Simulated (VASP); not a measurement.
# Zr3TiO8 (Pmm2) in VASP: single point with PBE

Aim: the single point of Zr3TiO8 with PBE.

All numbers are computed with VASP 6.6.1; they aren't measurements. Logs are shortened: lines on timing, memory, paths and dates and some standing lists are left out, and cuts for length are marked.

**1. The cell of the first run**

The structure is orthorhombic, space group Pmm2 (No. 25). Conventional cell: a = 3.549 Å, b = 7.100 Å, c = 5.243 Å, α = 90.00°, β = 90.00°, γ = 90.00°. Within 2.7 Å of Zr (site symmetry mm2) lie 8 O at 2.05 to 2.38 Å. Within 2.6 Å of Zr (site symmetry m) lie 8 O at 1.99 to 2.54 Å. O (site symmetry mm2) has 4 Zr at 2.08 to 2.37 Å and 6 O at 2.61 to 2.64 Å within 2.8 Å. Within 2.7 Å of O (site symmetry mm2) lie 4 Zr at 2.05 to 2.36 Å and 6 O at 2.57 to 2.64 Å. Within 2.7 Å of O (site symmetry m) lie 3 Zr at 2.04 to 2.38 Å and 1 Ti at 2.43 Å and 6 O at 2.56 to 2.68 Å. O (site symmetry m) has 1 Ti at 1.91 Å and 3 Zr at 2.11 to 2.44 Å and 6 O at 2.56 to 2.68 Å within 2.7 Å. O (site symmetry mm2) has 2 Zr at 1.99 Å and 2 Ti at 2.44 Å and 5 O at 2.52 to 2.57 Å within 2.6 Å. O (site symmetry mm2) has 2 Ti at 1.97 Å and 6 O at 2.52 to 2.72 Å and 2 Zr at 2.54 Å within 2.8 Å.

**2. Single point, PBE**

INCAR reads:

```
PREC = Accurate ; ENCUT = 600
EDIFF = 1E-6 ; ISMEAR = -1
SIGMA = 0.02 ; LREAL = False
LASPH = True ; NELM = 120
ALGO = Normal ; ISIF = 2
LWAVE = False ; LCHARG = False
GGA = PE ; NBANDS = 60
GGA_COMPAT = False
```

KPOINTS reads:

```
Automatic mesh
0
Gamma
  8 4 6
```

POSCAR reads:

```
Zr3TiO8
1.0
    3.5488874709      0.0000000000      0.0000000000
    0.0000000000      7.1003469310      0.0000000000
    0.0000000000      0.0000000000      5.2434127453
Zr O Ti
3 8 1
Direct
    0.0000000000      0.0000000000      0.0082255024
    0.5000000000      0.2501077822      0.5003921677
    0.5000000000      0.7498922178      0.5003921677
    0.5000000000      0.0000000000      0.7075823418
    0.5000000000      0.0000000000      0.2046000220
    0.0000000000      0.2508171237      0.3089532711
    0.0000000000      0.2623627750      0.8205777005
    0.5000000000      0.5000000000      0.6732615067
    0.5000000000      0.5000000000      0.1547026096
    0.0000000000      0.7491828763      0.3089532711
    0.0000000000      0.7376372250      0.8205777005
    0.0000000000      0.5000000000     -0.0082182611
```

Potentials or basis: VASP PAW PBE potentials, release 64 (Zr_sv, O, Ti_sv).

The run is started by

```console
$ cat potpaw_PBE.64/Zr_sv/POTCAR potpaw_PBE.64/O/POTCAR potpaw_PBE.64/Ti_sv/POTCAR > POTCAR
$ mpirun -np 1 vasp_std > vasp.out
```

OUTCAR:

```text
PREC = Accurate
   ENCUT = 600
   EDIFF = 1E-6
   ISMEAR = -1
   LREAL = False
   LASPH = True
   NELM = 120
   ISIF = 2
   GGA = PE

 ion  position               nearest neighbor table
   1  0.000  0.000  0.008-   5 2.05   5 2.05  11 2.11   7 2.11   4 2.37   4 2.37  10 2.38   6 2.38
                             2 3.60   3 3.60   2 3.60   3 3.60   2 3.66   3 3.66   2 3.66   3 3.66
   2  0.500  0.250  0.500-   8 1.99   6 2.04   6 2.04   4 2.08   5 2.36   7 2.44   7 2.44   9 2.54
                             3 3.55   3 3.55   1 3.60   1 3.60   1 3.66   1 3.66
   3  0.500  0.750  0.500-   8 1.99  10 2.04  10 2.04   4 2.08   5 2.36  11 2.44  11 2.44   9 2.54
                             2 3.55   2 3.55   1 3.60   1 3.60   1 3.66   1 3.66
   4  0.500  0.000  0.708-   2 2.08   3 2.08   1 2.37   1 2.37
   5  0.500  0.000  0.205-   1 2.05   1 2.05   3 2.36   2 2.36
   6  0.000  0.251  0.309-   2 2.04   2 2.04   1 2.38  12 2.43
   7  0.000  0.262  0.821-  12 1.91   1 2.11   2 2.44   2 2.44
   8  0.500  0.500  0.673-   2 1.99   3 1.99  12 2.44  12 2.44
   9  0.500  0.500  0.155-  12 1.97  12 1.97   2 2.54   3 2.54
  10  0.000  0.749  0.309-   3 2.04   3 2.04   1 2.38  12 2.43
  11  0.000  0.738  0.821-  12 1.91   1 2.11   3 2.44   3 2.44
  12  0.000  0.500  0.992-   7 1.91  11 1.91   9 1.97   9 1.97   6 2.43  10 2.43   8 2.44   8 2.44

  LATTYP: Found a simple orthorhombic cell.
 ALAT       =     3.5488874709
 B/A-ratio  =     1.4774807002
 C/A-ratio  =     2.0007247311

  Lattice vectors:

 A1 = (  -3.5488874709,   0.0000000000,   0.0000000000)
 A2 = (   0.0000000000,   0.0000000000,   5.2434127453)
 A3 = (   0.0000000000,   7.1003469310,   0.0000000000)

Analysis of symmetry for initial positions (statically):
=====================================================================
 Subroutine PRICEL returns:
 Original cell was already a primitive cell.

 Routine SETGRP: Setting up the symmetry group for a
 simple orthorhombic supercell.

 Subroutine GETGRP returns: Found  4 space group operations
 (whereof  4 operations were pure point group operations)
 out of a pool of  8 trial point group operations.

The static configuration has the point symmetry C_2v.

Analysis of symmetry for dynamics (positions and initial velocities):
=====================================================================
 Subroutine PRICEL returns:
 Original cell was already a primitive cell.

 Routine SETGRP: Setting up the symmetry group for a
 simple orthorhombic supercell.

 Subroutine GETGRP returns: Found  4 space group operations
 (whereof  4 operations were pure point group operations)
[... 136 lines left out ...]
   EFERMI =   0.00;   METHOD = LEGACY
   ISMEAR =    -1;   SIGMA  =   0.02  broadening in eV -4-tet -1-fermi 0-gaus
   EFERMI_NEDOS =   21; number of points for ismear=-14 and -15
   IALGO  =     38    algorithm
   IMIX   =      4    mixing-type and parameters
     AMIX     =   0.40;   BMIX     =  1.00
     AMIX_MAG =   1.60;   BMIX_MAG =  1.00
  volume/ion in A,a.u.               =      11.01        74.30
  Fermi-wavevector in a.u.,A,eV,Ry     =   1.471759  2.781221 29.471224  2.166074
  Thomas-Fermi vector in A             =   2.586856
   LORBIT       =      0    0 simple, 1 ext, 2 COOP (PROOUT), +10 PAW based schemes
   GGA     = PE    functional components
   LHFCALC =     F    Hartree Fock is set to
   AEXX    =    0.0000 exact exchange contribution
   IVDW    =     0    specifies the selected vdW correction
   LEPSILON=     F    determine dielectric tensor
   LRPA    =     F    only Hartree local field effects (RPA)
 non-spin polarized calculation
  energy-cutoff  :      600.00
  volume of cell :      132.13
 maximum number of plane-waves:      4446
   NGX = 15   NGY = 29   NGZ = 21

 number of electron      96.0000018 magnetization

 Free energy of the ion-electron system (eV)
  ---------------------------------------------------
  ext. energy  EPLUGINS =         0.00000000
  ---------------------------------------------------
  free energy    TOTEN  =      -112.19783172 eV

  energy without entropy =     -112.19783172  energy(sigma->0) =     -112.19783172

 E-fermi :   6.7837     XC(G=0): -11.6212

 val. band max:        6.1906988703   @ k =   0.2500   0.5000   0.0000
 cond. band min:       8.8752030282   @ k =   0.5000   0.0000   0.0000
 fundamental gap:      2.6845041580
 Fermi energy:         6.7837391719

 k-point     1 :       0.0000    0.0000    0.0000
  band No.  band energies     occupation
      1     -50.5465      2.00000
      2     -41.5683      2.00000
      3     -41.2688      2.00000
      4     -41.2492      2.00000
      5     -26.8230      2.00000
      6     -26.7746      2.00000
[... 1501 lines left out ...]
     59      11.6456      0.00000
     60      12.5379      0.00000

 [... further k-points ...]

------------------------ aborting loop because EDIFF is reached ----------------------------------------

  FORCE on cell =-STRESS in cart. coord.  units (eV):
  Direction    XX          YY          ZZ          XY          YZ          ZX
  --------------------------------------------------------------------------------------
  -------------------------------------------------------------------------------------
  Total        3.7655782      3.8305853      3.4341600      0.0000000      0.0000000      0.0000000
  in kB       45.6621557     46.4504443     41.6433122      0.0000000      0.0000000      0.0000000
  external PRESSURE =      44.5853041 kB  Pullay stress =       0.0000000 kB

 VOLUME and BASIS-vectors are now :
 -----------------------------------------------------------------------------
  energy-cutoff  :      600.00
  volume of cell :      132.13
      direct lattice vectors                 reciprocal lattice vectors
     3.548887471  0.000000000  0.000000000     0.281778447  0.000000000  0.000000000
     0.000000000  7.100346931  0.000000000     0.000000000  0.140838189  0.000000000
     0.000000000  0.000000000  5.243412745     0.000000000  0.000000000  0.190715484

 POSITION                                       TOTAL-FORCE (eV/Angst)
 -----------------------------------------------------------------------------------
      0.00000      0.00000      0.04313        -0.000000      0.000000     -0.037276
      1.77444      1.77585      2.62376        -0.000000     -0.057059      0.002484
      1.77444      5.32449      2.62376        -0.000000      0.057059      0.002484
      1.77444      0.00000      3.71015        -0.000000      0.000000      0.039560
      1.77444      0.00000      1.07280        -0.000000      0.000000      0.046387
      0.00000      1.78089      1.61997         0.000000      0.001346     -0.058789
      0.00000      1.86287      4.30263        -0.000000     -0.113160     -0.079737
      1.77444      3.55017      3.53019        -0.000000      0.000000      0.074937
      1.77444      3.55017      0.81117        -0.000000      0.000000      0.097554
      0.00000      5.31946      1.61997         0.000000     -0.001346     -0.058789
      0.00000      5.23748      4.30263        -0.000000      0.113160     -0.079737
      0.00000      3.55017      5.20032        -0.000000      0.000000      0.050922
 -----------------------------------------------------------------------------------
    total drift:                                0.000000      0.000000      0.000672

  FREE ENERGIE OF THE ION-ELECTRON SYSTEM (eV)
  ---------------------------------------------------
  free  energy   TOTEN  =      -112.1978317213 eV

  energy  without entropy=     -112.1978317213  energy(sigma->0) =     -112.19783172
```

Run time: 8.6 min. Hardware: 1 thread of Intel Xeon 8259CL, shared host; peak memory 0.54 GiB.

Results:

```
Free energy            : -112.1978 eV
Pressure               : 4.5 GPa
Largest force          : 0.138 eV/Å
Band gap on the k mesh : 2.68 eV (least direct gap 2.83 eV)
```

Forces in eV/Å, atoms in the order of the input:
```
Zr   0.000  0.000 -0.037
Zr   0.000 -0.057  0.002
Zr   0.000  0.057  0.002
O    0.000  0.000  0.040
O    0.000  0.000  0.046
O    0.000  0.001 -0.059
O    0.000 -0.113 -0.080
O    0.000  0.000  0.075
O    0.000  0.000  0.098
O    0.000 -0.001 -0.059
O    0.000  0.113 -0.080
Ti   0.000  0.000  0.051
```

Caveat: the cell stands under pressure.
